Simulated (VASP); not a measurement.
# SrSiPd in VASP: single point with PBE

Aim: the single point of SrSiPd with PBE.

All numbers are computed with VASP 6.6.1; they aren't measurements. Logs are shortened: lines on timing, memory, paths and dates and some standing lists are left out, and cuts for length are marked.

## 1. The cell of the first run

The cell holds a disordered packing, 24 atoms: a = 8.427 Å, b = 8.500 Å, c = 9.192 Å, α = 92.06°, β = 93.57°, γ = 93.08°.

## 2. Single point, PBE

The input, INCAR:

```
  PREC = Accurate
  ENCUT = 400
  EDIFF = 1E-6
  ISMEAR = -1
  SIGMA = 0.1413
  LREAL = F
  LASPH = T
  NELM = 120
  ALGO = Normal
  ISIF = 2
  LWAVE = F
  LCHARG = F
  GGA = PE
  NBANDS = 114
  GGA_COMPAT = F
```

The input, KPOINTS:

```
Automatic mesh
0
Gamma
  3 3 3
```

The input, POSCAR:

```
SrSiPd
1.0
    8.4193720000     -0.2300680000     -0.2761320000
   -0.2300680000      8.4953240000     -0.1626490000
   -0.2761320000     -0.1626490000      9.1866860000
Sr Si Pd
8 8 8
Direct
    0.5169317093      0.4695624075      0.9299178259
    0.6698547033      0.8038430559      0.4941437932
    0.9092387522      0.3689588003      0.5659952218
    0.1529255015      0.1047901464      0.8826238873
    0.3733955113      0.9972194323      0.2291934104
    0.3678425472      0.4026322332      0.5541221171
    0.7593519408      0.1865535978      0.0989248111
    0.0139088438      0.5148722734      0.1994053900
    0.9227409538      0.5691888441      0.9063963749
    0.8445785639      0.8473709294      0.2023740742
    0.3973935882      0.7319831078      0.7162966264
    0.9961200749      0.0148832847      0.5853488225
    0.0423744558      0.7667051633      0.7111521156
    0.3704229426      0.8116460217      0.9696115533
    0.2657719363      0.7008783165      0.4073537505
    0.5207438620      0.9781655990      0.7990150488
    0.4172081115      0.6706978337      0.2409194832
    0.7433778994      0.7995472759      0.8591201658
    0.6869685473      0.4604760726      0.2682812856
    0.1827863447      0.5492081234      0.7972915256
    0.0312664669      0.8307184391      0.3846530151
    0.0568474471      0.8386385250      0.0650490394
    0.7689769501      0.0799230442      0.6886239093
    0.2604545696      0.9479529390      0.6125669878
```

Potentials or basis: VASP PAW PBE potentials, release 64 (Sr_sv, Si, Pd).

On the command line:

```console
$ cat potpaw_PBE.64/Sr_sv/POTCAR potpaw_PBE.64/Si/POTCAR potpaw_PBE.64/Pd/POTCAR > POTCAR
$ mpirun -np 1 vasp_std > vasp.out
```

OUTCAR:

```text
PREC = Accurate
   ENCUT = 400
   EDIFF = 1E-6
   ISMEAR = -1
   LREAL = F
   LASPH = T
   NELM = 120
   ISIF = 2
   GGA = PE

 ion  position               nearest neighbor table
   1  0.517  0.470  0.930-  20 3.12  11 3.19  14 3.24  19 3.35  18 3.41  17 3.45   9 3.50   7 3.57
                             6 3.62   4 4.23   8 4.72   3 4.93   8 5.07   5 5.08
   2  0.670  0.804  0.494-  23 2.95  10 3.16  17 3.19  11 3.22  12 3.25  21 3.27  18 3.38  16 3.46
                            15 3.51  19 3.53  13 3.65   5 3.85  24 3.93   6 4.22   3 4.36   8 4.80
   3  0.909  0.369  0.566-  23 2.96  12 3.14  20 3.31  19 3.36   9 3.50  13 3.68   8 3.77   6 3.87
                             4 4.24   2 4.36   6 4.58   7 4.59   1 4.93   2 5.11
   4  0.153  0.105  0.883-  22 2.97  24 2.99  12 3.01  14 3.26  13 3.29  16 3.46  23 3.59   5 3.75
                            20 3.88   7 4.05  18 4.19   1 4.23   3 4.24   6 4.42   8 4.70
   5  0.373  0.997  0.229-  14 2.81  17 2.82  15 3.18  22 3.19  21 3.55  24 3.74   4 3.75   7 3.83
                             2 3.85   6 4.48   8 4.95   1 5.08
   6  0.368  0.403  0.554-  15 3.05  20 3.07  11 3.11   1 3.62  17 3.76   3 3.87  19 3.90  24 3.98
                             2 4.22   4 4.42   8 4.44   5 4.48   3 4.58
   7  0.759  0.187  0.099-  19 2.87  10 3.17   8 3.49   1 3.57  16 3.65   5 3.83  23 3.85  18 3.88
                             9 3.98  22 3.99   4 4.05   3 4.59   2 5.03
   8  0.014  0.515  0.199-   9 2.82  19 2.88  22 3.07  15 3.09  21 3.12  10 3.23   7 3.49  17 3.57
                             3 3.77  20 4.06   6 4.44   4 4.70   1 4.72   2 4.80   5 4.95   1 5.07
   9  0.923  0.569  0.906-  20 2.48  18 2.57  13 2.70  22 2.82   8 2.82   3 3.50   1 3.50   7 3.98

  10  0.845  0.847  0.202-  21 2.24  22 2.26   2 3.16   7 3.17  18 3.22   8 3.23
  11  0.397  0.732  0.716-  16 2.36  24 2.41  14 2.43  20 2.49  15 2.98  13 3.02   6 3.11  18 3.14
                             1 3.19   2 3.22
  12  0.996  0.015  0.585-  23 2.27  24 2.33  21 2.42  13 2.48   4 3.01   3 3.14   2 3.25
  13  0.042  0.767  0.711-  20 2.38  12 2.48  24 2.56   9 2.70  18 2.96  11 3.02  21 3.07  22 3.28
                             4 3.29   2 3.65   3 3.68
  14  0.370  0.812  0.970-  11 2.43  16 2.51   5 2.81  17 2.82  22 2.85  20 3.01   1 3.24   4 3.26
[... 7 lines left out ...]
  18  0.743  0.800  0.859-  16 2.52   9 2.57  23 2.90  13 2.96  11 3.14  22 3.15  10 3.22   2 3.38
                             1 3.41   7 3.88   4 4.19
  19  0.687  0.460  0.268-   7 2.87   8 2.88  17 2.97   1 3.35   3 3.36   2 3.53   6 3.90
  20  0.183  0.549  0.797-  13 2.38   9 2.48  11 2.49  14 3.01   6 3.07   1 3.12   3 3.31   4 3.88
                             8 4.06
  21  0.031  0.831  0.385-  10 2.24  15 2.32  12 2.42  24 2.87  22 2.96  13 3.07   8 3.12   2 3.27
                             5 3.55
  22  0.057  0.839  0.065-  10 2.26   9 2.82  14 2.85  21 2.96   4 2.97   8 3.07  18 3.15   5 3.19
                            13 3.28   7 3.99
  23  0.769  0.080  0.689-  12 2.27  16 2.51  18 2.90   2 2.95   3 2.96   4 3.59   7 3.85
  24  0.260  0.948  0.613-  12 2.33  11 2.41  13 2.56  16 2.69  15 2.78  21 2.87   4 2.99   5 3.74
                             2 3.93   6 3.98

  LATTYP: Found a triclinic cell.
 ALAT       =     8.4270401115
 B/A-ratio  =     1.5250322650
 C/A-ratio  =     1.0086572435
 COS(alpha) =     0.0094672907
 COS(beta)  =     0.0537013607
 COS(gamma) =     0.7002683184

  Lattice vectors:

 A1 = (  -8.4193720000,   0.2300680000,   0.2761320000)
 A2 = (  -8.6955040000,   0.0674190000,   9.4628180000)
 A3 = (  -0.2300680000,   8.4953240000,  -0.1626490000)

Analysis of symmetry for initial positions (statically):
=====================================================================
 Subroutine PRICEL returns:
 Original cell was already a primitive cell.

 Routine SETGRP: Setting up the symmetry group for a
 triclinic supercell.

 Subroutine GETGRP returns: Found  1 space group operations
 (whereof  1 operations were pure point group operations)
 out of a pool of  2 trial point group operations.

The static configuration has the point symmetry C_1 .

Analysis of symmetry for dynamics (positions and initial velocities):
=====================================================================
 Subroutine PRICEL returns:
 Original cell was already a primitive cell.

 Routine SETGRP: Setting up the symmetry group for a
 triclinic supercell.

 Subroutine GETGRP returns: Found  1 space group operations
 (whereof  1 operations were pure point group operations)
 out of a pool of  2 trial point group operations.

The dynamic configuration has the point symmetry C_1 .

 Subroutine INISYM returns: Found  1 space group operations
 (whereof  1 operations are pure point group operations),
 and found     1 'primitive' translations

[... 84 lines left out ...]

  Shift w.r.t. Gamma in fractional coordinates (k-lattice)
     0.000000000  0.000000000  0.000000000

 Subroutine IBZKPT returns following result:
 ===========================================

 Found     14 irreducible k-points:

 Following reciprocal coordinates:
            Coordinates               Weight
  0.000000  0.000000  0.000000      1.000000
  0.333333 -0.000000  0.000000      2.000000
 -0.000000  0.333333 -0.000000      2.000000
  0.333333  0.333333  0.000000      2.000000
 -0.333333  0.333333  0.000000      2.000000
 -0.000000 -0.000000  0.333333      2.000000
  0.333333 -0.000000  0.333333      2.000000
 -0.333333  0.000000  0.333333      2.000000
 -0.000000  0.333333  0.333333      2.000000
  0.333333  0.333333  0.333333      2.000000
 -0.333333  0.333333  0.333333      2.000000
  0.000000 -0.333333  0.333333      2.000000
  0.333333 -0.333333  0.333333      2.000000
 -0.333333 -0.333333  0.333333      2.000000
   k-points           NKPTS =     14   k-points in BZ     NKDIM =     14   number of bands    NBANDS=    114
   number of dos      NEDOS =    301   number of ions     NIONS =     24
   total plane-waves  NPLWV = 188160
   dimension x,y,z NGX =    56 NGY =   56 NGZ =   60
   dimension x,y,z NGXF=   112 NGYF=  112 NGZF=  120
   ions per type =               8   8   8
   NGX,Y,Z   is equivalent  to a cutoff of  11.05, 10.95, 10.85 a.u.
   NGXF,Y,Z  is equivalent  to a cutoff of  22.09, 21.91, 21.70 a.u.
 SYSTEM =  unknown system
   PREC   = accura    normal or accurate (medium, high low for compatibility)
   ISTART =      0    job   : 0-new  1-cont  2-samecut
   ICHARG =      2    charge: 1-file 2-atom 10-const
   ISPIN  =      1    spin polarized calculation?
   LNONCOLLINEAR =      F non collinear calculations
   LSORBIT =      F    spin-orbit coupling
   LASPH  =      T    aspherical Exc in radial PAW
   ENCUT  =  400.0 eV  29.40 Ry    5.42 a.u.  13.74 13.86 14.99*2*pi/ulx,y,z
   NELM   =    120;   NELMIN=  2; NELMDL= -5     # of ELM steps
   EDIFF  = 0.1E-05   stopping-criterion for ELM
   LREAL  =      F    real-space projection
   EDIFFG = 0.1E-04   stopping-criterion for IOM
   NSW    =      0    number of steps for IOM
   IBRION =     -1    ionic relax: 0-MD 1-quasi-New 2-CG
   NFREE  =      0    steps in history (QN), initial steepest desc. (CG)
   ISIF   =      2    stress and relaxation
   ISYM   =      2    0-nonsym 1-usesym 2-fastsym
   POTIM  = 0.5000    time-step for ionic-motion
   TEBEG  =    0.0;   TEEND  =   0.0 temperature during run
   PSTRESS=    0.0 pullay stress
   NELECT =     192.0000    total number of electrons
   NUPDOWN=      -1.0000    fix difference up-down
   EMIN   =  10.00;   EMAX   =-10.00  energy-range for DOS
   EFERMI =   0.00;   METHOD = LEGACY
   ISMEAR =    -1;   SIGMA  =   0.14  broadening in eV -4-tet -1-fermi 0-gaus
   EFERMI_NEDOS =   21; number of points for ismear=-14 and -15
   IALGO  =     38    algorithm
   IMIX   =      4    mixing-type and parameters
     AMIX     =   0.40;   BMIX     =  1.00
     AMIX_MAG =   1.60;   BMIX_MAG =  1.00
  volume/ion in A,a.u.               =      27.32       184.37
  Fermi-wavevector in a.u.,A,eV,Ry     =   1.087108  2.054337 16.079429  1.181805
  Thomas-Fermi vector in A             =   2.223260
   LORBIT       =      0    0 simple, 1 ext, 2 COOP (PROOUT), +10 PAW based schemes
   GGA     = PE    functional components
   LHFCALC =     F    Hartree Fock is set to
   AEXX    =    0.0000 exact exchange contribution
   IVDW    =     0    specifies the selected vdW correction
   LEPSILON=     F    determine dielectric tensor
   LRPA    =     F    only Hartree local field effects (RPA)
 non-spin polarized calculation
  energy-cutoff  :      400.00
  volume of cell :      655.70
 maximum number of plane-waves:     11927
   NGX = 27   NGY = 27   NGZ = 29

 number of electron     191.9999991 magnetization

 Free energy of the ion-electron system (eV)
  ---------------------------------------------------
  ext. energy  EPLUGINS =         0.00000000
  ---------------------------------------------------
  free energy    TOTEN  =      -102.99375942 eV

  energy without entropy =     -102.12439271  energy(sigma->0) =     -102.55907606

 E-fermi :   4.2382     XC(G=0):  -9.1163

 val. band max:        4.2179270606   @ k =   0.0000   0.0000   0.0000
 cond. band min:       4.2727939197   @ k =  -0.3333   0.3333   0.3333
 fundamental gap:      0.0548668591
 Fermi energy:         4.2381543523

 k-point     1 :       0.0000    0.0000    0.0000
  band No.  band energies     occupation
      1     -31.9639      2.00000
      2     -31.8810      2.00000
      3     -31.7105      2.00000
      4     -31.6812      2.00000
      5     -31.5926      2.00000
      6     -31.3509      2.00000
[... 1543 lines left out ...]
    107       5.6158      0.00012
    108       5.7771      0.00004
 [bands above 108 left out]

------------------------ aborting loop because EDIFF is reached ----------------------------------------

  FORCE on cell =-STRESS in cart. coord.  units (eV):
  Direction    XX          YY          ZZ          XY          YZ          ZX
  --------------------------------------------------------------------------------------
  -------------------------------------------------------------------------------------
  Total        1.9648016      1.3243324      7.0688387     -2.9177134      1.3733538      0.4890233
  in kB        4.8008940      3.2359397     17.2723524     -7.1292862      3.3557211      1.1949038
  external PRESSURE =       8.4363954 kB  Pullay stress =       0.0000000 kB

 VOLUME and BASIS-vectors are now :
 -----------------------------------------------------------------------------
  energy-cutoff  :      400.00
  volume of cell :      655.70
      direct lattice vectors                 reciprocal lattice vectors
     8.419372000 -0.230068000 -0.276132000     0.118982864  0.003291849  0.003634650
    -0.230068000  8.495324000 -0.162649000     0.003291849  0.117842803  0.002185336
    -0.276132000 -0.162649000  9.186686000     0.003634650  0.002185336  0.109001123

 POSITION                                       TOTAL-FORCE (eV/Angst)
 -----------------------------------------------------------------------------------
      3.98743      3.71891      8.32375         0.566573      0.505793      0.644635
      5.31837      6.59442      4.22383        -0.063511     -0.505907      0.100464
      7.41404      2.83318      4.88854        -0.336101      0.699429      0.108746
      1.01971      0.71149      8.04912        -0.107067      0.812731      0.138524
      2.85104      8.34852      1.84022        -0.337194      1.264738      1.119351
      2.85136      3.24574      4.92349         0.483507     -0.840905     -0.745343
[... 16 lines left out ...]
      6.26576      0.39005      6.10083        -0.740196      0.226776      1.100884
      1.80562      7.89361      5.40136         1.242445     -0.111679     -0.529225
 -----------------------------------------------------------------------------------
    total drift:                                0.000445     -0.001223      0.000199

  FREE ENERGIE OF THE ION-ELECTRON SYSTEM (eV)
  ---------------------------------------------------
  free  energy   TOTEN  =      -102.9937594204 eV

  energy  without entropy=     -102.1243927092  energy(sigma->0) =     -102.55907606
```

Wall time 40 min (1 thread of Intel Xeon 8259CL, shared host); peak memory 0.77 GiB.

Results:

| Property | Result |
| --- | --- |
| Free energy | -102.9938 eV |
| Pressure | 0.8 GPa |
| Largest force | 4.023 eV/Å |
| Band gap on the k mesh | zero (bands 96 and 97 overlap by 0.07 eV) |

Forces in eV/Å, atoms in the order of the input:
```
Sr   0.567  0.506  0.645
Sr  -0.064 -0.506  0.100
Sr  -0.336  0.699  0.109
Sr  -0.107  0.813  0.139
Sr  -0.337  1.265  1.119
Sr   0.484 -0.841 -0.745
Sr   0.176 -1.187 -0.541
Sr   1.152 -0.136  0.481
Si  -0.501  0.861 -1.342
Si  -1.747  0.187 -0.713
Si   0.086 -0.876 -0.118
Si  -0.234 -0.206 -0.725
Si  -0.782 -0.067  0.237
Si  -0.414 -0.816 -0.035
Si  -1.552  0.480  2.919
Si   0.111  0.844  0.244
Pd   2.529 -1.086 -2.934
Pd   0.484 -0.299 -0.091
Pd  -0.702  0.332  0.384
Pd  -0.180  0.141  0.548
Pd   0.326  0.530  0.897
Pd   0.541 -0.753 -1.150
Pd  -0.740  0.227  1.101
Pd   1.242 -0.112 -0.529
```

Caveat: the atoms stand as in a frame of molecular dynamics.

The gap in the log of VASP goes by the Fermi energy; the results here count the filled bands.